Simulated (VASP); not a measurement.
A convergence study with VASP on Rh (fcc): one setting is varied, all else stays as given below, so the limit is that of these other settings. The cell's lengths are 1 % over those of the tabulated start, so it is off equilibrium.

```yaml
crystal:
  lattice:
    - [0.00000, 1.91900, 1.91900]
    - [1.91900, 0.00000, 1.91900]
    - [1.91900, 1.91900, 0.00000]
  atoms:
    - { symbol: Rh, position: [0.00000, 0.00000, 0.00000] }
```

Calculation: LDA (Ceperley-Alder, Perdew-Zunger), VASP's LDA PAW potentials (set 64) (plane waves; VASP). The tightest run used: 1000 eV cut-off, 18×18×18 Γ-centred mesh, first-order Methfessel-Paxton smearing of 0.10 eV, potentials Rh_pv.

| setting | E (eV/atom) | pressure (GPa) | plane waves |
|---|---|---|---|
| ENCUT = 150 | -2.8269 | -884.24 | 64 |
| ENCUT = 200 | -8.1716 | -147.64 | 100 |
| ENCUT = 250 | -8.6259 | -25.90 | 138 |
| ENCUT = 300 | -8.6438 | -17.63 | 175 |

Problem. These are the cheaper rows. Estimate the results at ENCUT = 1000, and how far the last row shown lies from them.

Solution. 
| quantity | tightest run | last row shown is off by |
|---|---|---|
| E (eV/atom) | -8.6338 | -0.0100 |
| pressure (GPa) | -17.17 | -0.46 |

The compound is Rh in the fcc structure. The cell was not relaxed at this level.
